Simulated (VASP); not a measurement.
These are optB86b-vdW, VASP's PBE PAW potentials (set 64) (plane waves; VASP) values and carry that method's errors.

The input files of a VASP run:

### INCAR
```
AGGAC = 0.0
GGA = MK
ENCUT = 520   ! plane-wave cut-off (eV)
ISIF = 2   ! forces and stress, cell fixed
LWAVE = .FALSE.
ALGO = Normal   ! blocked Davidson
LCHARG = .FALSE.
PREC = Accurate
LUSE_VDW = .TRUE.
SYSTEM = Li2Se
EDIFF = 1E-7   ! SCF stop (eV)
SIGMA = 0.05
LMAXMIX = 4
LREAL = .FALSE.
PARAM2 = 1.0
PARAM1 = 0.1234
NELM = 100
ISMEAR = 0   ! Gaussian
LASPH = .TRUE.
```

**POSCAR**
```
Li2Se
1
    0.0000000000     2.9591982270     2.9591982270
    2.9591982270     0.0000000000     2.9591982270
    2.9591982270     2.9591982270     0.0000000000
Li Se
2 1
Direct
  0.2500000000   0.2500000000   0.2500000000
  0.7500000000   0.7500000000   0.7500000000
  0.0000000000   1.0000000000   1.0000000000
```

File KPOINTS:
```
Automatic mesh
0
Gamma
7 7 7
0 0 0
```

POTCAR, in this order: Li_sv Se (PBE.64 set). Program: vasp_std.

Output of the run:

OUTCAR:
```
 ion  position               nearest neighbor table
   1  0.250  0.250  0.250-   3 2.56   3 2.56   3 2.56   3 2.56
   2  0.750  0.750  0.750-   3 2.56   3 2.56   3 2.56   3 2.56
   3  0.000  0.000  0.000-   2 2.56   2 2.56   2 2.56   1 2.56   2 2.56   1 2.56   1 2.56   1 2.56
  LATTYP: Found a face centered cubic cell.
 ALAT       =     5.9183964540
 Subroutine PRICEL returns:
 Original cell was already a primitive cell.
 Subroutine GETGRP returns: Found 48 space group operations
The static configuration has the point symmetry O_h .
The dynamic configuration has the point symmetry O_h .
 Subroutine INISYM returns: Found 48 space group operations
 Subroutine IBZKPT returns following result:
 Found     20 irreducible k-points:

 Following reciprocal coordinates:
            Coordinates               Weight
  0.000000  0.000000  0.000000      1.000000
  0.142857  0.000000  0.000000      8.000000
  0.285714  0.000000  0.000000      8.000000
  0.428571  0.000000  0.000000      8.000000
  0.142857  0.142857  0.000000      6.000000
  0.285714  0.142857  0.000000     24.000000
  0.428571  0.142857  0.000000     24.000000
 -0.428571  0.142857  0.000000     24.000000
 -0.285714  0.142857  0.000000     24.000000
 -0.142857  0.142857  0.000000     12.000000
  0.285714  0.285714  0.000000      6.000000
  0.428571  0.285714  0.000000     24.000000
 -0.428571  0.285714  0.000000     24.000000
 -0.285714  0.285714  0.000000     12.000000
  0.428571  0.428571  0.000000      6.000000
 -0.428571  0.428571  0.000000     12.000000
  0.428571  0.285714  0.142857     24.000000
 -0.428571  0.285714  0.142857     48.000000
 -0.428571  0.428571  0.142857     24.000000
 -0.285714  0.428571  0.142857     24.000000
   k-points           NKPTS =     20   k-points in BZ     NKDIM =     20   number of bands    NBANDS=     10
   number of dos      NEDOS =    301   number of ions     NIONS =      3
   total plane-waves  NPLWV =  32768
...
```

OSZICAR:
```
       N       E                     dE             d eps       ncg     rms          rms(c)
DAV:   1     0.403422767405E+02    0.40342E+02   -0.59513E+03   400   0.117E+03
DAV:   2    -0.235524803250E+01   -0.42698E+02   -0.40490E+02   520   0.184E+02
DAV:   3    -0.787827918211E+01   -0.55230E+01   -0.55096E+01   706   0.533E+01
DAV:   4    -0.807396106053E+01   -0.19568E+00   -0.19555E+00   554   0.116E+01
DAV:   5    -0.807838353342E+01   -0.44225E-02   -0.44208E-02   606   0.155E+00    0.275E+00
DAV:   6    -0.788251335490E+01    0.19587E+00   -0.35878E-01   428   0.268E+00    0.169E+00
DAV:   7    -0.786806232440E+01    0.14451E-01   -0.16964E-01   538   0.202E+00    0.733E-01
DAV:   8    -0.787534610296E+01   -0.72838E-02   -0.20715E-02   490   0.108E+00    0.203E-01
DAV:   9    -0.787537421958E+01   -0.28117E-04   -0.13738E-03   566   0.225E-01    0.102E-01
DAV:  10    -0.787565468115E+01   -0.28046E-03   -0.48323E-04   422   0.157E-01    0.411E-02
DAV:  11    -0.787565895679E+01   -0.42756E-05   -0.19369E-05   548   0.389E-02    0.174E-02
DAV:  12    -0.787566384803E+01   -0.48912E-05   -0.10276E-05   434   0.238E-02    0.333E-03
DAV:  13    -0.787566373094E+01    0.11710E-06   -0.51836E-07   562   0.759E-03    0.226E-03
DAV:  14    -0.787566345701E+01    0.27392E-06   -0.10809E-07   394   0.361E-03    0.547E-04
DAV:  15    -0.787566349936E+01   -0.42346E-07   -0.27095E-08   224   0.156E-03
   1 F= -.78756635E+01 E0= -.78756635E+01  d E =-.449953E-18
```

File OUTCAR:
```
------------------------ aborting loop because EDIFF is reached ----------------------------------------
  FORCE on cell =-STRESS in cart. coord.  units (eV):
  Direction    XX          YY          ZZ          XY          YZ          ZX
  --------------------------------------------------------------------------------------
  Total        0.3994552      0.3994552      0.3994552      0.0000000     -0.0000000      0.0000000
  in kB       12.3488491     12.3488491     12.3488491      0.0000000     -0.0000000      0.0000000
  external PRESSURE =      12.3488491 kB  Pullay stress =       0.0000000 kB
  volume of cell :       51.83
      direct lattice vectors                 reciprocal lattice vectors
     0.000000000  2.959198227  2.959198227    -0.168964686  0.168964686  0.168964686
     2.959198227  0.000000000  2.959198227     0.168964686 -0.168964686  0.168964686
     2.959198227  2.959198227  0.000000000     0.168964686  0.168964686 -0.168964686
 POSITION                                       TOTAL-FORCE (eV/Angst)
 -----------------------------------------------------------------------------------
      1.47960      1.47960      1.47960         0.000000      0.000000      0.000000
      4.43880      4.43880      4.43880        -0.000000     -0.000000     -0.000000
      0.00000      0.00000      0.00000         0.000000      0.000000      0.000000
 -----------------------------------------------------------------------------------
    total drift:                                0.000000     -0.000000      0.000000
  FREE ENERGIE OF THE ION-ELECTRON SYSTEM (eV)
  ---------------------------------------------------
  free  energy   TOTEN  =        -7.8756634994 eV

  energy  without entropy=       -7.8756634994  energy(sigma->0) =       -7.87566350
```
(Selected blocks of OUTCAR.)

**OUTCAR**
```
 val. band max:        1.2149375509   @ k =   0.0000   0.0000   0.0000

 cond. band min:       4.2995328453   @ k =   0.4286   0.4286   0.0000


 Fermi energy:         1.5062176839

 k-point     1 :       0.0000    0.0000    0.0000
  band No.  band energies     occupation
      1     -43.3849      2.00000
      2     -43.3561      2.00000
      3     -10.2941      2.00000
      4       1.2149      2.00000
      5       1.2149      2.00000
      6       1.2149      2.00000
      7       4.8105      0.00000
      8       6.9026      0.00000
      9       6.9026      0.00000
     10       6.9026      0.00000

 k-point     2 :       0.1429    0.0000    0.0000
  band No.  band energies     occupation
      1     -43.3833      2.00000
      2     -43.3575      2.00000
      3     -10.2265      2.00000
      4       0.3743      2.00000
      5       1.0908      2.00000
      6       1.0908      2.00000
      7       5.4036      0.00000
      8       7.1999      0.00000
      9       7.2000      0.00000
     10       7.4242      0.00000

 k-point     3 :       0.2857    0.0000    0.0000
  band No.  band energies     occupation
      1     -43.3790      2.00000
      2     -43.3612      2.00000
      3     -10.0639      2.00000
      4      -0.9150      2.00000
      5       0.8492      2.00000
      6       0.8493      2.00000
      7       6.0903      0.00000
      8       7.4558      0.00000
      9       7.4558      0.00000
     10       8.5571      0.00000

 k-point     4 :       0.4286    0.0000    0.0000
  band No.  band energies     occupation
      1     -43.3732      2.00000
      2     -43.3668      2.00000
      3      -9.9206      2.00000
      4      -1.7145      2.00000
      5       0.6833      2.00000
      6       0.6833      2.00000
      7       6.4934      0.00000
      8       7.2616      0.00000
      9       7.2616      0.00000
     10       9.2709      0.00000

 k-point     5 :       0.1429    0.1429    0.0000
...
```

The compound is Li2Se in the antifluorite structure. This cell is one point of a volume scan, at 0.97 of the reference volume.
